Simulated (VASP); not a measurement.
Calculation: LDA (Ceperley-Alder, Perdew-Zunger), VASP's LDA PAW potentials (set 64) (plane waves; VASP).

VASP input:

**KPOINTS**
```
Regular mesh
0
G
8 8 8
0 0 0
```

**POSCAR**
```
TlCl
1
    3.4887244125     0.0000000000     0.0000000000
    0.0000000000     3.4887244125     0.0000000000
    0.0000000000     0.0000000000     3.4887244125
Tl Cl
1 1
Direct
  0.0000000000   0.0000000000   0.0000000000
  0.5000000000   0.5000000000   0.5000000000
```

INCAR:
```
# general
SYSTEM  = TlCl
PREC    = Accurate
ENCUT   = 500
LREAL   = .FALSE.   # projection in real space or not
LASPH   = .TRUE.   # aspherical one-centre terms

# electronic loop
EDIFF   = 1E-6   # SCF stop (eV)
NELM    = 100
ALGO    = Normal   # blocked Davidson
LMAXMIX = 4

# smearing
ISMEAR  = 0   # Gaussian
SIGMA   = 0.05   # width (eV)

# ions
IBRION  = 2
NSW     = 40
ISIF    = 3
EDIFFG  = -0.02   # ionic stop
PSTRESS = 200

# output
LWAVE   = .FALSE.
LCHARG  = .FALSE.
```

POTCAR, in this order: Tl_d Cl (LDA.64 set). Program: vasp_std.

Output

### OUTCAR
```
 ion  position               nearest neighbor table
   1  0.000  0.000  0.000-   2 3.02   2 3.02   2 3.02   2 3.02   2 3.02   2 3.02   2 3.02   2 3.02
  LATTYP: Found a simple cubic cell.
 ALAT       =     3.4887244125
 Subroutine PRICEL returns:
 Original cell was already a primitive cell.
 Subroutine GETGRP returns: Found 48 space group operations
The static configuration has the point symmetry O_h .
The dynamic configuration has the point symmetry O_h .
 Subroutine INISYM returns: Found 48 space group operations
 Subroutine IBZKPT returns following result:
 Found     35 irreducible k-points:

 Following reciprocal coordinates:
            Coordinates               Weight
  0.000000  0.000000  0.000000      1.000000
  0.125000  0.000000  0.000000      6.000000
  0.250000  0.000000  0.000000      6.000000
  0.375000  0.000000  0.000000      6.000000
  0.500000  0.000000  0.000000      3.000000
  0.125000  0.125000  0.000000     12.000000
  0.250000  0.125000  0.000000     24.000000
  0.375000  0.125000  0.000000     24.000000
  0.500000  0.125000  0.000000     12.000000
  0.250000  0.250000  0.000000     12.000000
...
```

**OSZICAR**
```
       N       E                     dE             d eps       ncg     rms          rms(c)
DAV:   1     0.991167747681E+02    0.99117E+02   -0.10209E+04  1004   0.127E+03
DAV:   2    -0.375410900817E+01   -0.10287E+03   -0.10000E+03  1262   0.266E+02
DAV:   3    -0.698623844640E+01   -0.32321E+01   -0.32294E+01  1076   0.445E+01
DAV:   4    -0.700848866964E+01   -0.22250E-01   -0.22249E-01  1232   0.433E+00
DAV:   5    -0.700875918105E+01   -0.27051E-03   -0.27051E-03  1094   0.446E-01    0.649E+00
DAV:   6    -0.680776598142E+01    0.20099E+00   -0.42612E-01  1058   0.481E+00    0.412E+00
DAV:   7    -0.679447332747E+01    0.13293E-01   -0.83282E-02  1082   0.191E+00    0.178E+00
DAV:   8    -0.679239509844E+01    0.20782E-02   -0.11437E-02  1034   0.882E-01    0.124E-01
DAV:   9    -0.679223785720E+01    0.15724E-03   -0.51886E-04  1166   0.198E-01    0.440E-02
DAV:  10    -0.679223782920E+01    0.28001E-07   -0.14076E-04  1064   0.907E-02    0.211E-02
DAV:  11    -0.679223752812E+01    0.30108E-06   -0.12483E-05  1094   0.277E-02    0.110E-02
DAV:  12    -0.679223768338E+01   -0.15526E-06   -0.56653E-07   568   0.714E-03
   1 F= -.14917064E+01 E0= -.14917064E+01  d E =-.149171E+01
       N       E                     dE             d eps       ncg     rms          rms(c)
DAV:   1    -0.132362850968E+02   -0.64440E+01   -0.13295E+02   980   0.106E+02    0.183E+01
DAV:   2    -0.657569921331E+01    0.66606E+01   -0.15566E+01   980   0.456E+01    0.531E+00
DAV:   3    -0.583750691178E+01    0.73819E+00   -0.23741E+00  1046   0.162E+01    0.270E+00
DAV:   4    -0.582392871250E+01    0.13578E-01   -0.68136E-02  1076   0.263E+00    0.156E+00
DAV:   5    -0.582144272979E+01    0.24860E-02   -0.13210E-02  1058   0.111E+00    0.252E-01
DAV:   6    -0.582172600306E+01   -0.28327E-03   -0.93834E-04  1142   0.279E-01    0.807E-02
DAV:   7    -0.582172048987E+01    0.55132E-05   -0.41349E-05  1040   0.534E-02    0.230E-02
DAV:   8    -0.582172113401E+01   -0.64413E-06   -0.28862E-06   918   0.179E-02
   2 F= -.14697527E+01 E0= -.14697527E+01  d E =0.219536E-01
       N       E                     dE             d eps       ncg     rms          rms(c)
DAV:   1    -0.821501698736E+01   -0.23933E+01   -0.35023E+01   986   0.608E+01    0.808E+00
DAV:   2    -0.669156565970E+01    0.15235E+01   -0.27939E+00   980   0.153E+01    0.323E+00
DAV:   3    -0.644531283155E+01    0.24625E+00   -0.83822E-01   986   0.879E+00    0.267E+00
DAV:   4    -0.643942551391E+01    0.58873E-02   -0.20478E-02  1046   0.131E+00    0.684E-01
DAV:   5    -0.643823587650E+01    0.11896E-02   -0.44157E-03  1118   0.686E-01    0.736E-02
DAV:   6    -0.643820006013E+01    0.35816E-04   -0.26226E-04  1010   0.159E-01    0.300E-02
DAV:   7    -0.643819903349E+01    0.10266E-05   -0.10673E-05  1046   0.400E-02    0.153E-02
DAV:   8    -0.643819877712E+01    0.25638E-06   -0.35824E-06   992   0.204E-02
   3 F= -.16234663E+01 E0= -.16234430E+01  d E =-.131760E+00
```

File OUTCAR:
```
------------------------ aborting loop because EDIFF is reached ----------------------------------------
  FORCE on cell =-STRESS in cart. coord.  units (eV):
  Direction    XX          YY          ZZ          XY          YZ          ZX
  --------------------------------------------------------------------------------------
  Total        4.7879274      4.7879274      4.7879274      0.0000000      0.0000000     -0.0000000
  in kB      198.8865370    198.8865370    198.8865370      0.0000000      0.0000000     -0.0000000
  external PRESSURE =      -1.1134630 kB  Pullay stress =     200.0000000 kB
  volume of cell :       38.57
      direct lattice vectors                 reciprocal lattice vectors
     3.378710001  0.000000000  0.000000000     0.295970947  0.000000000 -0.000000000
    -0.000000000  3.378710001  0.000000000    -0.000000000  0.295970947  0.000000000
     0.000000000  0.000000000  3.378710001    -0.000000000 -0.000000000  0.295970947
  FREE ENERGIE OF THE ION-ELECTRON SYSTEM (eV)
  ---------------------------------------------------
  free  energy   TOTEN  =        -6.4381987771 eV

  energy  without entropy=       -6.4381522541  energy(sigma->0) =       -6.43817552
  enthalpy is  TOTEN    =        -1.6234662567 eV   P V=        4.8147325204

 reached required accuracy - stopping structural energy minimisation
```
(Selected blocks of OUTCAR.)

CONTCAR:
```
TlCl
   1.00000000000000
     3.3787100007915418    0.0000000000000000    0.0000000000000000
    -0.0000000000000000    3.3787100007915418    0.0000000000000000
     0.0000000000000000    0.0000000000000000    3.3787100007915418
  Tl              Cl
     1     1
Direct
     0.0000000000000000    0.0000000000000000    0.0000000000000000
     0.5000000000000000    0.5000000000000000    0.5000000000000000
```

Energy and stress use the plane-wave basis of the starting cell.

The compound is TlCl in the CsCl type structure. This run relaxes it under an external pressure of 20 GPa. Symmetry was kept, so distortions that lower it aren't found.
